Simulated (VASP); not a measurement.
Input:

```xyz
3
Lattice="1.8169 -3.1469 0.0000 1.8169 3.1469 0.0000 0.0000 0.0000 6.1814" Properties=species:S:1:pos:R:3 pbc="T T T"
Sn     0.0000     0.0000     0.0000
S      1.8169     1.0490     1.4477
S      1.8169    -1.0490     4.7337
```

The numbers are results of r2SCAN meta-GGA, VASP's PBE PAW potentials (set 64) (plane waves; VASP), not measurements. Run with 520 eV cut-off, 7×7×4 Γ-centred mesh, Gaussian smearing of 0.050 eV, potentials Sn_d S.

Question: The ions and cell shape at fixed volume are relaxed. Predict the relaxed structure.

Answer: 
```xyz
3
Lattice="1.8326 -3.1741 0.0000 1.8326 3.1741 0.0000 0.0000 0.0000 6.0760" Properties=species:S:1:pos:R:3 pbc="T T T"
Sn     0.0000     0.0000     0.0000
S      1.8326     1.0580     1.4620
S      1.8326    -1.0580     4.6140
```
Space group P-3m1 (164), at a tolerance of 0.03 Å.

Question: How much energy does the relaxation gain?

Answer: The energy (σ→0) changes by -4.8 meV/atom, in 7 ionic steps.

The compound is SnS2 in the 1T layered structure. This cell is one point of a volume scan, at 0.97 of the reference volume. Symmetry was kept, so distortions that lower it aren't found.
